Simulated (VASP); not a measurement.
Method: PBE GGA, VASP's PBE PAW potentials (set 64) (plane waves; VASP).

Input for VASP

POSCAR:
```
PbSe
4.394240
  0.0000000000   0.7071068441   0.7071068441
  0.7071068441   0.0000000000   0.7071068441
  0.7071068441   0.7071068441   0.0000000000
Pb Se
1 1
direct
  0.0000000000   0.0000000000   0.0000000000
  0.5000000000   0.5000000000   0.5000000000
```

**INCAR**
```
ALGO = Normal
EDIFF = 1E-7
ENCUT = 400
GGA = PE
ISIF = 2
ISMEAR = -5
LASPH = T
LCHARG = T
LMAXMIX = 4
LORBIT = 11
LREAL = F
LWAVE = F
NEDOS = 601
NELM = 100
PREC = Accurate
SYSTEM = PbSe
```

**KPOINTS**
```
Automatic mesh
0
Gamma
8 8 8
0 0 0
```

POTCAR, in this order: Pb_d Se (PBE.64 set). Program: vasp_std.

Output

### OUTCAR
```
 ion  position               nearest neighbor table
   1  0.000  0.000  0.000-   2 3.11   2 3.11   2 3.11   2 3.11   2 3.11   2 3.11
   2  0.500  0.500  0.500-   1 3.11   1 3.11   1 3.11   1 3.11   1 3.11   1 3.11
  LATTYP: Found a face centered cubic cell.
 ALAT       =     6.2143943568
 Subroutine PRICEL returns:
 Original cell was already a primitive cell.
 Subroutine GETGRP returns: Found 48 space group operations
The static configuration has the point symmetry O_h .
The dynamic configuration has the point symmetry O_h .
 Subroutine INISYM returns: Found 48 space group operations
 Subroutine IBZKPT returns following result:
 Found     29 irreducible k-points:

 Following reciprocal coordinates:
            Coordinates               Weight
  0.000000  0.000000  0.000000      1.000000
  0.125000  0.000000  0.000000      8.000000
  0.250000  0.000000  0.000000      8.000000
  0.375000  0.000000  0.000000      8.000000
  0.500000  0.000000  0.000000      4.000000
  0.125000  0.125000  0.000000      6.000000
  0.250000  0.125000  0.000000     24.000000
  0.375000  0.125000  0.000000     24.000000
  0.500000  0.125000  0.000000     24.000000
 -0.375000  0.125000  0.000000     24.000000
 -0.250000  0.125000  0.000000     24.000000
 -0.125000  0.125000  0.000000     12.000000
  0.250000  0.250000  0.000000      6.000000
  0.375000  0.250000  0.000000     24.000000
  0.500000  0.250000  0.000000     24.000000
 -0.375000  0.250000  0.000000     24.000000
 -0.250000  0.250000  0.000000     12.000000
  0.375000  0.375000  0.000000      6.000000
  0.500000  0.375000  0.000000     24.000000
 -0.375000  0.375000  0.000000     12.000000
  0.500000  0.500000  0.000000      3.000000
  0.375000  0.250000  0.125000     24.000000
  0.500000  0.250000  0.125000     48.000000
 -0.375000  0.250000  0.125000     24.000000
  0.500000  0.375000  0.125000     24.000000
 -0.375000  0.375000  0.125000     48.000000
 -0.250000  0.375000  0.125000     24.000000
 -0.375000  0.500000  0.125000     12.000000
 -0.250000  0.500000  0.250000      6.000000
   k-points           NKPTS =     29   k-points in BZ     NKDIM =     29   number of bands    NBANDS=     14
   number of dos      NEDOS =    601   number of ions     NIONS =      2
   total plane-waves  NPLWV =  27000
   dimension x,y,z NGX =    30 NGY =   30 NGZ =   30
   dimension x,y,z NGXF=    60 NGYF=   60 NGZF=   60
   ions per type =               1   1
   PREC   = accura    normal or accurate (medium, high low for compatibility)
   ISTART =      0    job   : 0-new  1-cont  2-samecut
   ICHARG =      2    charge: 1-file 2-atom 10-const
   ISPIN  =      1    spin polarized calculation?
   LNONCOLLINEAR =      F non collinear calculations
   LSORBIT =      F    spin-orbit coupling
   INIWAV =      1    electr: 0-lowe 1-rand  2-diag
   ENCUT  =  400.0 eV  29.40 Ry    5.42 a.u.   7.17  7.17  7.17*2*pi/ulx,y,z
   NELM   =    100;   NELMIN=  2; NELMDL= -5     # of ELM steps
   EDIFF  = 0.1E-06   stopping-criterion for ELM
   LREAL  =      F    real-space projection
   NLSPLINE    = F    spline interpolate recip. space projectors
   LMAXMIX     =    4 max onsite mixed and CHGCAR
   VOSKOWN=      0    Vosko Wilk Nusair interpolation
   EDIFFG = 0.1E-05   stopping-criterion for IOM
   NSW    =      0    number of steps for IOM
   NBLOCK =      1;   KBLOCK =      1    inner block; outer block
   IBRION =     -1    ionic relax: 0-MD 1-quasi-New 2-CG
   NFREE  =      0    steps in history (QN), initial steepest desc. (CG)
   ISIF   =      2    stress and relaxation
   ISYM   =      2    0-nonsym 1-usesym 2-fastsym
   TEIN   =    0.0    initial temperature
   TEBEG  =    0.0;   TEEND  =   0.0 temperature during run
   SMASS  =  -3.00    Nose mass-parameter (am)
...
```

### OSZICAR
```
       N       E                     dE             d eps       ncg     rms          rms(c)
DAV:   1     0.143933024970E+03    0.14393E+03   -0.84041E+03   826   0.117E+03
DAV:   2     0.287622690198E+01   -0.14106E+03   -0.13865E+03   854   0.317E+02
DAV:   3    -0.828615850228E+01   -0.11162E+02   -0.11106E+02  1078   0.969E+01
DAV:   4    -0.851204962856E+01   -0.22589E+00   -0.22580E+00   894   0.169E+01
DAV:   5    -0.851900189189E+01   -0.69523E-02   -0.69522E-02  1084   0.274E+00    0.272E+00
DAV:   6    -0.819938868163E+01    0.31961E+00   -0.87488E-01  1136   0.712E+00    0.149E+00
DAV:   7    -0.819537332459E+01    0.40154E-02   -0.13228E-01   912   0.198E+00    0.842E-01
DAV:   8    -0.819903113887E+01   -0.36578E-02   -0.14581E-02   848   0.155E+00    0.169E-01
DAV:   9    -0.819855088923E+01    0.48025E-03   -0.26914E-03  1234   0.574E-01    0.621E-02
DAV:  10    -0.819864612707E+01   -0.95238E-04   -0.23411E-04   854   0.120E-01    0.203E-02
DAV:  11    -0.819865352878E+01   -0.74017E-05   -0.71820E-05   980   0.969E-02    0.603E-03
DAV:  12    -0.819865374998E+01   -0.22120E-06   -0.42743E-06  1034   0.158E-02    0.226E-03
DAV:  13    -0.819865377382E+01   -0.23836E-07   -0.52551E-07   860   0.554E-03
   1 F= -.81986538E+01 E0= -.81986538E+01  d E =0.000000E+00
```

OUTCAR:
```
------------------------ aborting loop because EDIFF is reached ----------------------------------------
  FORCE on cell =-STRESS in cart. coord.  units (eV):
  Direction    XX          YY          ZZ          XY          YZ          ZX
  --------------------------------------------------------------------------------------
  Total        0.0113384      0.0113384      0.0113384     -0.0000000      0.0000000      0.0000000
  in kB        0.3027798      0.3027798      0.3027798     -0.0000000      0.0000000      0.0000000
  external PRESSURE =       0.3027798 kB  Pullay stress =       0.0000000 kB
  volume of cell :       60.00
      direct lattice vectors                 reciprocal lattice vectors
     0.000000000  3.107197178  3.107197178    -0.160916727  0.160916727  0.160916727
     3.107197178  0.000000000  3.107197178     0.160916727 -0.160916727  0.160916727
     3.107197178  3.107197178  0.000000000     0.160916727  0.160916727 -0.160916727
  FREE ENERGIE OF THE ION-ELECTRON SYSTEM (eV)
  ---------------------------------------------------
  free  energy   TOTEN  =        -8.1986537738 eV

  energy  without entropy=       -8.1986537738  energy(sigma->0) =       -8.19865377

 total charge

# of ion       s       p       d       tot
------------------------------------------
    1        1.477   0.512   9.837  11.826
    2        1.465   2.322   0.015   3.802
--------------------------------------------------
tot          2.943   2.834   9.852  15.629
```
(Selected blocks of OUTCAR.)

The structure was generated: PbSe was put into the rock salt type (Fm-3m), which need not be its known phase. It was relaxed first, which changed the volume by +27 %.
